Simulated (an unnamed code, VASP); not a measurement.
**Cross-check of SnO between VASP and the unnamed code**

Aim: how closely do two programs agree when they are given the same cell, functional and k mesh? The cell is generated by rule, not measured, and may not be a known phase. The cell is taken from a series of runs on this material, whose earlier steps may have relaxed, scaled, displaced or heated it; both programs get it as it stands.

Calculated with the unnamed code; plane waves, with VASP 6.6.1 beside it; PBE.

**1. Set-up**

It takes space group P6_3/mmc (No. 194, hexagonal). The conventional cell has a = 4.172 Å, b = 4.172 Å, c = 5.236 Å, α = 90.00°, β = 90.00°, γ = 120.00°. Nearest to Sn lie 5 O at 2.41 to 2.62 Å. O has 5 Sn at 2.41 to 2.62 Å nearest. Farther neighbours and most contacts between anions are not listed.

Structure file:

```cif
data_structure
_symmetry_space_group_name_H-M 'P 1'
_symmetry_Int_Tables_number 1
_cell_length_a 4.1720
_cell_length_b 4.1720
_cell_length_c 5.2357
_cell_angle_alpha 90.000
_cell_angle_beta 90.000
_cell_angle_gamma 120.000
_cell_volume 78.92
loop_
_atom_site_label
_atom_site_type_symbol
_atom_site_fract_x
_atom_site_fract_y
_atom_site_fract_z
_atom_site_occupancy
Sn1 Sn 0.33333 0.66667 0.25000 1
Sn2 Sn 0.66667 0.33333 0.75000 1
O3 O 0.66667 0.33333 0.25000 1
O4 O 0.33333 0.66667 0.75000 1
```

**2. VASP: relaxation of cell and atoms, PBE, pair 1**

The relaxed volume is the usual yardstick between codes: in a stiff, nearly cubic crystal its relative difference is about their pressure difference at one cell divided by the bulk modulus.

Lines of VASP's logs that name or quote its potential files are left out.

Input file INCAR:

```
SYSTEM = SnO
PREC = Accurate
ENCUT = 600
EDIFF = 1E-07
NELM = 120
ISMEAR = 0
SIGMA = 0.01
LREAL = .FALSE.
ALGO = Normal
GGA = PE
NBANDS = 26
LORBIT = 11
LWAVE = .FALSE.
LCHARG = .FALSE.
ISIF = 3
IBRION = 2
NSW = 80
EDIFFG = -0.005
LASPH = .TRUE.
GGA_COMPAT = .FALSE.
NELMIN = 4
EFERMI = MIDGAP
KPAR = 2
```

Input file POSCAR:

```
SnO
1.0
    4.1719680000      0.0000000000      0.0000000000
   -2.0859840000      3.6130300000      0.0000000000
    0.0000000000      0.0000000000      5.2357130000
Sn O
2 2
Direct
    0.3333334716      0.6666666666      0.2500000000
    0.6666668050      0.3333333332      0.7500000000
    0.6666668050      0.3333333332      0.2500000000
    0.3333334716      0.6666666666      0.7500000000
```

Input file KPOINTS:

```
Automatic mesh
0
Gamma
10 10 6
0 0 0
```

Potentials, in the order of the species: Sn_d and O (PBE family, release 64).

The run is started by

```console
> mpirun -np 2 vasp_std
```

Numbers of over 12 decimals in the logs are rounded to 6 here.

What it wrote:

```text
[banner, memory and clock lines left out]
running    2 mpi-ranks, on    1 nodes
 distrk:  each k-point on    1 cores,    2 groups
 distr:  one band on    1 cores,    1 groups

 POSCAR found type information on POSCAR SnO
 POSCAR found :  2 types and       4 ions
 LDA part: xc-table for (Slater+PW92), standard interpolation
 POSCAR, INCAR and KPOINTS ok, starting setup
 FFT: planning ... GRIDC
 FFT: planning ... GRID_SOFT
 FFT: planning ... GRID
 WAVECAR not read
 entering main loop
       N       E                     dE             d eps       ncg     rms          rms(c)
DAV:   1     0.437220553794E+03    0.43722E+03   -0.22352E+04  2934   0.245E+03
DAV:   2     0.465175997679E+02   -0.39070E+03   -0.38016E+03  3032   0.564E+02
DAV:   3    -0.212404447188E+02   -0.67758E+02   -0.65911E+02  3528   0.197E+02
DAV:   4    -0.250407546477E+02   -0.38003E+01   -0.37680E+01  3264   0.488E+01
DAV:   5    -0.251359847931E+02   -0.95230E-01   -0.95181E-01  3126   0.827E+00    0.120E+01
DAV:   6    -0.214465760488E+02    0.36894E+01   -0.25079E+01  4762   0.562E+01    0.723E+00
DAV:   7    -0.209812618970E+02    0.46531E+00   -0.45834E+00  3276   0.119E+01    0.225E+00
DAV:   8    -0.209503930313E+02    0.30869E-01   -0.34143E-01  2956   0.382E+00    0.793E-01
DAV:   9    -0.209385658460E+02    0.11827E-01   -0.48442E-02  3906   0.166E+00    0.252E-01
DAV:  10    -0.209407277370E+02   -0.21619E-02   -0.21245E-02  3930   0.102E+00    0.248E-01
DAV:  11    -0.209397147212E+02    0.10130E-02   -0.71148E-03  4546   0.524E-01    0.295E-02
DAV:  12    -0.209397501204E+02   -0.35399E-04   -0.53120E-04  3130   0.150E-01    0.227E-02
DAV:  13    -0.209397520311E+02   -0.19107E-05   -0.44030E-05  3194   0.425E-02    0.626E-03
DAV:  14    -0.209397517685E+02    0.26255E-06   -0.14203E-05  3756   0.201E-02    0.582E-03
DAV:  15    -0.209397512650E+02    0.50354E-06   -0.27074E-06  3914   0.106E-02    0.996E-04
DAV:  16    -0.209397512440E+02    0.20936E-07   -0.97129E-08  1634   0.209E-03
   1 F= -.20939751E+02 E0= -.20939751E+02  d E =-.209398E+02
 curvature:   0.00 expect dE= 0.000E+00 dE for cont linesearch  0.000E+00
 trial: gam= 0.00000 g(F)=  0.507E-40 g(S)=  0.878E-05 ort = 0.000E+00 (trialstep = 0.100E+01)
 search vector abs. value=  0.878E-05
 bond charge predicted
       N       E                     dE             d eps       ncg     rms          rms(c)
DAV:   1    -0.209397878250E+02   -0.36560E-04   -0.12147E-03  2924   0.270E-01    0.297E-02
DAV:   2    -0.209397702696E+02    0.17555E-04   -0.57361E-05  3298   0.101E-01    0.180E-02
DAV:   3    -0.209397592382E+02    0.11031E-04   -0.12932E-05  4182   0.529E-02    0.673E-03
DAV:   4    -0.209397583841E+02    0.85413E-06   -0.61626E-06  3790   0.224E-02    0.112E-03
DAV:   5    -0.209397585403E+02   -0.15623E-06   -0.71997E-07  2924   0.981E-03    0.609E-04
DAV:   6    -0.209397585860E+02   -0.45718E-07   -0.31937E-08  1472   0.223E-03
   2 F= -.20939759E+02 E0= -.20939759E+02  d E =-.734202E-05
 trial-energy change:   -0.000007  1 .order   -0.000007   -0.000009   -0.000006
 step:   3.3424(harm=  3.3424)  dis= 0.00000  next Energy=   -20.939766 (dE=-0.147E-04)
 reached required accuracy - stopping structural energy minimisation
```

From OUTCAR (step 2):

```text
ion  position               nearest neighbor table
   1  0.333  0.667  0.250-   3 2.41   3 2.41   3 2.41   4 2.62   4 2.62   2 3.56   2 3.56   2 3.56
                             2 3.56   2 3.56   2 3.56
   2  0.667  0.333  0.750-   4 2.41   4 2.41   4 2.41   3 2.62   3 2.62   1 3.56   1 3.56   1 3.56
                             1 3.56   1 3.56   1 3.56
   3  0.667  0.333  0.250-   1 2.41   1 2.41   1 2.41   2 2.62   2 2.62
   4  0.333  0.667  0.750-   2 2.41   2 2.41   2 2.41   1 2.62   1 2.62

  LATTYP: Found a hexagonal cell.
 ALAT       =     4.1719680000
 C/A-ratio  =     1.2549743910

 Subroutine GETGRP returns: Found 24 space group operations
 (whereof 12 operations were pure point group operations)

The static configuration has the point symmetry D_3d.
 The point group associated with its full space group is D_6h.

 Found     56 irreducible k-points:

   k-points           NKPTS =     56   k-points in BZ     NKDIM =     56   number of bands    NBANDS=     26

   dimension x,y,z NGX =    36 NGY =   36 NGZ =   42
   dimension x,y,z NGXF=    72 NGYF=   72 NGZF=   84

   ENCUT  =  600.0 eV  44.10 Ry    6.64 a.u.   8.33  8.33 10.46*2*pi/ulx,y,z

   NELECT =      40.0000    total number of electrons

 k-points in reciprocal lattice and weights: Automatic mesh
   0.00000000  0.00000000  0.00000000       0.002
   0.10000000  0.00000000  0.00000000       0.010
   0.20000000  0.00000000  0.00000000       0.010
   0.30000000 -0.00000000  0.00000000       0.010
   0.40000000  0.00000000  0.00000000       0.010
   0.50000000  0.00000000  0.00000000       0.005
   0.10000000  0.10000000  0.00000000       0.010
   0.20000000  0.10000000  0.00000000       0.020
   0.30000000  0.10000000  0.00000000       0.020
[...]
0.40000000  0.20000000  0.50000000       0.010
   0.30000000  0.30000000  0.50000000       0.010

 average (electrostatic) potential at core
       1-101.1955       2-101.1955       3 -69.6669       4 -69.6669

 E-fermi :   6.4269

 k-point     1 :       0.0000    0.0000    0.0000
  band No.  band energies     occupation
    ...
     16       1.7568      2.00000
     17       1.7568      2.00000
     18       2.5969      2.00000
     19       2.5969      2.00000
     20       2.8612      2.00000
     21       9.3257      0.00000
     22       9.4130      0.00000
     23       9.4130      0.00000
     24      10.1726      0.00000
     25      10.1726      0.00000
    ...

 k-point     2 :       0.1000    0.0000    0.0000
  band No.  band energies     occupation
    ...
     16       1.6688      2.00000
     17       2.5701      2.00000
     18       2.6289      2.00000
     19       2.8140      2.00000
     20       2.8231      2.00000
     21       8.9517      0.00000
     22       9.3250      0.00000
     23       9.5528      0.00000
     24       9.9753      0.00000
     25      10.3074      0.00000
    ...

 k-point     3 :       0.2000    0.0000    0.0000
  band No.  band energies     occupation
    ...
     16       1.4590      2.00000
     17       2.4914      2.00000
     18       2.6720      2.00000
     19       3.2495      2.00000
     20       3.5360      2.00000
     21       8.2144      0.00000
     22       9.3345      0.00000
     23       9.5771      0.00000
     24       9.8768      0.00000
     25      10.7188      0.00000
    ...

  Total        0.0067179      0.0067179     -0.0163587      0.0000000     -0.0000000      0.0000000
  in kB        0.1363906      0.1363906     -0.3321217      0.0000000     -0.0000000      0.0000000
  external PRESSURE =      -0.0197802 kB  Pullay stress =       0.0000000 kB

  energy-cutoff  :      600.00
  volume of cell :       78.92
      direct lattice vectors                 reciprocal lattice vectors
     4.172430956  0.000000000  0.000000000     0.239668436  0.138372646  0.000000000
    -2.086215478  3.613430932 -0.000000000     0.000000000  0.276745292  0.000000000
    -0.000000000  0.000000000  5.234220083    -0.000000000  0.000000000  0.191050430

 POSITION                                       TOTAL-FORCE (eV/Angst)
 -----------------------------------------------------------------------------------
      0.00000      2.40895      1.30856         0.000000      0.000000      0.000000
      2.08622      1.20448      3.92567        -0.000000      0.000000      0.000000
      2.08622      1.20448      1.30856         0.000000     -0.000000      0.000000
      0.00000      2.40895      3.92567        -0.000000      0.000000      0.000000
 -----------------------------------------------------------------------------------
    total drift:                               -0.001179     -0.000033      0.000000

  FREE ENERGIE OF THE ION-ELECTRON SYSTEM (eV)
  ---------------------------------------------------
  free  energy   TOTEN  =       -20.9397585860 eV

  energy  without entropy=      -20.9397585860  energy(sigma->0) =      -20.93975859

 reached required accuracy - stopping structural energy minimisation

 total charge
# of ion       s       p       d       tot
------------------------------------------
    1        1.411   0.590  10.008  12.009
    2        1.411   0.590  10.008  12.009
    3        1.600   3.283   0.000   4.884
    4        1.600   3.283   0.000   4.884
--------------------------------------------------
tot          6.022   7.747  20.017  33.786

[... 3 further parts left out ...]
```

CONTCAR:

```
SnO
   1.00000000000000
     4.1724309562751465    0.0000000000000000    0.0000000000000000
    -2.0862154781375732    3.6134309318046434   -0.0000000000000000
    -0.0000000000000000    0.0000000000000000    5.2342200831765009
  Sn              O
     2     2
Direct
     0.3333334715999996    0.6666666666000012    0.2500000000000000
     0.6666668049999984    0.3333333332000024    0.7500000000000000
     0.6666668049999984    0.3333333332000024    0.2500000000000000
     0.3333334715999996    0.6666666666000012    0.7500000000000000
```

**3. The unnamed code: relaxation of cell and atoms, PBE, pair 1**

The unnamed code runs on its default PAW (the set named soft_2) files.

The same cell, functional and mesh now go to the unnamed code, which takes its cutoff from its data sets.

Input file input.yaml:

```yaml
crystal:
  lattice:
    - [4.171967892, 0.0, 0.0]
    - [-2.085983946, 3.6130301783, 0.0]
    - [0.0, 0.0, 5.2357131492]
  atoms:
    - { symbol: Sn, position: [0.3333333333, 0.6666666667, 0.25] }
    - { symbol: Sn, position: [0.6666666667, 0.3333333333, 0.75] }
    - { symbol: O, position: [0.6666666667, 0.3333333333, 0.25] }
    - { symbol: O, position: [0.3333333333, 0.6666666667, 0.75] }
kpoints:
  mp_grid: { grid: [10, 10, 6] }
hamiltonian:
  xc: pbe
scf:
  occupations: { method: fixed }
output:
  forces: true
  stress: true
  eigenvalues: true
relax:
  adjacent_minimum: "off"
  f_tol: 0.001
  max_steps: 60
  cell: { stress_tol: 0.01 }
```

The run is started by

```console
> dft run input.yaml --threads 4 --pin off --max-ram 7168MiB --backend cpu --events-out ev --progress --plain --runs-dir out
```

What it wrote:

```text
Engine: dft, aarch64-unknown-linux-gnu
Pseudopotentials: kind: paw
Pseudopotential: Sn, paw, valence charge 14, recommended cutoff 420 eV (normal), Sn.paw
Pseudopotential: O, paw, valence charge 6, recommended cutoff 420 eV (normal), O.paw
Functional definition: PBE
  parameter kappa = 0.804
  parameter beta = 0.066725
  exchange = pbe_x(kappa = kappa, mu = beta*pi^2/3)
  correlation = pbe_c(beta = beta)
Crystal: 4 atoms, lattice volume = 78.920 Å³
Basis set: ecut = 420 eV, 1535 PW (Γ), exchange–correlation on 60×60×72 points (8 copies of the dense FFT grid, shifted against one another)
Bands: 24, of which v1, the nominal top of the filled ones, is band 20 counted from 1 (19 counted from 0)
Symmetry: 24 space group operations
Space group: P63/mmc (ITA 194), of the structure as read, at distance tolerance 4.3e-5 Å
k-points: 56 of 600
Non-local potential: Sn, projectors of the file, l = 0: 2, l = 1: 2, l = 2: 2, l = 3: 2
Non-local potential: O, projectors of the file, l = 0: 2, l = 1: 2, l = 2: 1
PAW form: soft (Blöchl's): semilocal exchange-correlation on the pseudo side does not see the compensation charge
PAW one-centre angular grid: Sn, 590 points (default); XC on 64 Gauss nodes
PAW one-centre angular grid: O, 110 points (default); XC on 64 Gauss nodes
Initial density: superposition of atomic densities (neutral atoms: chi_scale 0, normalization atom), corrected by the library's trained network
Initial wavefunctions: pseudopotential atomic-orbital guess
Functional: x = pbe(κ = 0.804, μ = 0.219515), c = pbe(β = 0.066725)
SCF iter   1: F=—  HF=-13181.588598 eV  |F-HF|=—  |Δ(HF+E_count)|=         —  Δρ=6.35e-3  dr2=2.80e-2  ethr=1.77e-3  ⟨swp⟩=4.9  Hψ=5265  notcnv=0  defer=104
preconditioner: auto → Resta (q_TF=auto, 2.436 Å⁻¹)  ε∞=3.4  [insulator: Δε(μ)=0.642 eV  Ē_g=17.076 eV  n_scr=22 (ndim 8)  ℏωp=26.4 eV  f_vac=0.067  ε∞_Penn≈3.4]
SCF iter   2: F=—  HF=-13181.585685 eV  |F-HF|=—  |Δ(HF+E_count)|=   2.91e-3  Δρ=4.29e-3  dr2=1.13e-2  ethr=6.99e-5  ⟨swp⟩=2.0  Hψ=2354  notcnv=0  defer=107
SCF iter   3: F=—  HF=-13181.583824 eV  |F-HF|=—  |Δ(HF+E_count)|=   1.86e-3  Δρ=1.32e-3  dr2=5.89e-4  ethr=2.83e-5  ⟨swp⟩=2.0  Hψ=1766  notcnv=0  defer=109
SCF iter   4: F=—  HF=-13181.584576 eV  |F-HF|=—  |Δ(HF+E_count)|=   7.52e-4  Δρ=2.82e-4  dr2=7.43e-5  ethr=1.47e-6  ⟨swp⟩=2.7  Hψ=2427  notcnv=0  defer=109
SCF iter   5: F=—  HF=-13181.584571 eV  |F-HF|=—  |Δ(HF+E_count)|=   4.86e-6  Δρ=9.85e-5  dr2=1.27e-5  ethr=1.86e-7  ⟨swp⟩=2.1  Hψ=2445  notcnv=0  defer=3
SCF iter   6: F=—  HF=-13181.584596 eV  |F-HF|=—  |Δ(HF+E_count)|=   2.47e-5  Δρ=5.98e-5  dr2=3.17e-6  ethr=3.18e-8  ⟨swp⟩=2.1  Hψ=2372  notcnv=0  defer=108
SCF iter   7: F=-13181.584595 eV  HF=-13181.584595 eV  |F-HF|=5.21e-8  |Δ(HF+E_count)|=   6.65e-7  Δρ=9.94e-6  dr2=9.63e-8  ethr=2.50e-10  ⟨swp⟩=6.9  Hψ=8185  notcnv=0
SCF 1 converged in 7 iterations: F = -13181.584595 eV  dr2 = 9.63e-8
  greatest PAW one-centre occupation: 0.993 electrons in one spin orbital (limit 2), on the Sn atom at site 1 (counted from 0), in its partial waves of l = 2
relax step   1: F+E_penalty+E_count = -13181.58459505 eV  Δ(F+E_penalty+E_count) = +0.000e0 eV  max|allowed force component| = 2.961e-16 eV/Å  Δτ_max = 0.0000 Å  P = +0.033 GPa  Ω = 78.920 Å³  (7 SCF iters, dr2 threshold 1.00e-7 eV, accepted)
[...]
relax step   2: F+E_penalty+E_count = -13181.58448854 eV  Δ(F+E_penalty+E_count) = +1.065e-4 eV  max|allowed force component| = 6.199e-16 eV/Å  Δτ_max = 0.0000 Å  P = -0.019 GPa  Ω = 78.974 Å³  energy of the carried Pulay correction = -1.102e-4 eV  (5 SCF iters, dr2 threshold 4.75e-9 eV, accepted)
[...]
relax step   3: F+E_penalty+E_count = -13181.58452771 eV  Δ(F+E_penalty+E_count) = -3.917e-5 eV  max|allowed force component| = 4.441e-16 eV/Å  Δτ_max = 0.0000 Å  P = -0.002 GPa  Ω = 78.956 Å³  energy of the carried Pulay correction = -7.275e-5 eV  (4 SCF iters, dr2 threshold 2.53e-9 eV, accepted)
[...]
relax step   4: F+E_penalty+E_count = -13181.58453802 eV  Δ(F+E_penalty+E_count) = -1.031e-5 eV  max|allowed force component| = 5.829e-16 eV/Å  Δτ_max = 0.0000 Å  P = +0.002 GPa  Ω = 78.952 Å³  energy of the carried Pulay correction = -6.293e-5 eV  (4 SCF iters, dr2 threshold 3.44e-10 eV, accepted)
[...]
relax step   5: F+E_penalty+E_count = -13181.58459974 eV  Δ(F+E_penalty+E_count) = -6.172e-5 eV  max|allowed force component| = 6.199e-16 eV/Å  Δτ_max = 0.0000 Å  P = +0.003 GPa  Ω = 78.952 Å³  stress off target by 6.09e-3 GPa  SCF on the basis re-selected at this cell (its energy is not comparable with the rows above)  (6 SCF iters)
basis re-selected at this cell: Δ(F+E_penalty+E_count) = -6.172e-5 eV, ΔP = +0.001 GPa vs the last step (what re-selecting the basis moved, of the pressure what is left beyond the Pulay correction that the steps carried, after the strain that the cell walked since its last selection, with what the two solves' SCF thresholds leave and, on support functions, any second-order correction that the steps lacked; it is no m [...]
SCF converged after 6 iterations
Free energy (F): -13181.584600 eV
Harris-Foulkes:  -13181.584600 eV  (|F-HF|=1.82e-12)
Internal energy: -13181.584600 eV  (E = F + TS)
E sigma→0 (E₀):  -13181.584600 eV
Fermi energy:    8.592559 eV
--- Per-component energies (eV) ---
  E_band       = -230.916891
  E_kinetic    = 715.587676
  E_local      = -2653.364143  (includes V_loc(G=0)·N_el)
  E_nonlocal   = 29.740952
  E_hartree    = 1412.143181
  E_xc         = -914.175985
  E_vxc        = -381.112968  (∫ρ·V_xc dr)
  E_paw        = -8578.495112  (= ΣΔE_a)
  E_vpaw       = -766.059421  (= ΣTr[D̂ρ^β])
  E_aug_tail   = 0.004652  (compensation charges beyond the density's cutoff)
  E_ewald      = -3193.025822
  E_smearing   = -0.000000  (= −TS)
  E_closure    = 0.000000  (closes the sum)
  Σ components = -13181.584600   (vs F -13181.584600, Δ=0.00e0)
--- Forces (eV/Å), atoms counted from 1 ---
  atom   1  Sn     0.00000000     0.00000000     0.00000000
  atom   2  Sn     0.00000000    -0.00000000    -0.00000000
  atom   3  O      0.00000000    -0.00000000    -0.00000000
  atom   4  O      0.00000000     0.00000000     0.00000000
  max |Σ_I F_I| component: 3.70e-17 eV/Å
--- Stress (GPa, compression-positive) ---
        0.006088       0.000000       0.000000
        0.000000       0.006088      -0.000000
        0.000000      -0.000000      -0.002387
  P = ⅓ Tr σ = 0.0033 GPa (0.033 kbar)
--- Band table (eV; the first three rows and the last of 56) ---
  k-point 0: bands = [... 16 lower, 4.2660, 5.1050, 5.1050, 5.3700, 11.8312, 11.9229, 11.9229, 12.6813]
  k-point 1: bands = [... 16 lower, 4.8334, 5.0580, 5.0580, 5.6989, 11.5800, 11.8874, 11.8874, 12.5449]
  k-point 2: bands = [... 16 lower, 4.9202, 4.9202, 6.0041, 6.3729, 11.1213, 11.8634, 11.8634, 12.2442]
  k-point 55: bands = [... 16 lower, 5.4377, 5.4377, 8.5926, 8.5926, 9.2764, 9.2764, 11.2253, 11.2253]
--- Relaxed structure (4 steps of the walk, 4 accepted, 1 SCFs on fresh bases) ---
  F+E_penalty+E_count = -13181.58459974 eV   max|allowed force component| = 6.199e-16 eV/Å   (the final SCF, on the basis selected at the relaxed cell)
  cell:  # Å, volume = 78.9516 Å³
    - [4.173056, 0.0, 0.0]
    - [-2.086528, 3.613973, 0.0]
    - [0.0, 0.0, 5.235061]
  atoms:
    - { symbol: Sn, position: [0.333333, 0.666667, 0.25] }
    - { symbol: Sn, position: [0.666667, 0.333333, 0.75] }
    - { symbol: O, position: [0.666667, 0.333333, 0.25] }
    - { symbol: O, position: [0.333333, 0.666667, 0.75] }
```

Wall time 7.2 s (4 threads of Arm Neoverse V2, shared host).

In the SCF lines HF is the Harris–Foulkes energy and dr2 the Hartree energy of the density residual, in eV; the loop may stop once dr2 is under the threshold and the program's other checks hold. Hψ counts applications of the Hamiltonian.

**4. Comparison**

Known differences besides the potentials themselves: fixed occupations in the unnamed code, narrow Gaussian smearing in VASP; the cutoff is 420 eV in the unnamed code and 600 eV in VASP; the unnamed code adds a Pulay correction to the stress that steers its cell, VASP none. Total energies have different zeros and are not compared.

The two programs side by side:

| quantity | unnamed code | VASP | difference |
| --- | --- | --- | --- |
| volume (Å³) | 78.95 | 78.92 | +0.05 % |
| edge a after relaxation, in the typed setting (Å) | 4.173 | 4.172 | +0.02 % |
| edge c after relaxation, in the typed setting (Å) | 5.235 | 5.234 | +0.02 % |

(Part 1 of 2 ends here.)

[Lines on the potential files, build, host, timing and source positions are cut from VASP's logs without a mark.]

[Logs are printed without paths, hosts, clocks, repeated set-up lines and the standing remarks that a program may print on its own settings, such as how far it seeks lower states.]

[Hosts, paths, dates, database ids (printed as entryN), source tags and the programs' standing remarks are cut or masked in the printed files.]

[VASP runs that did not converge can be left out without a line of their own.]
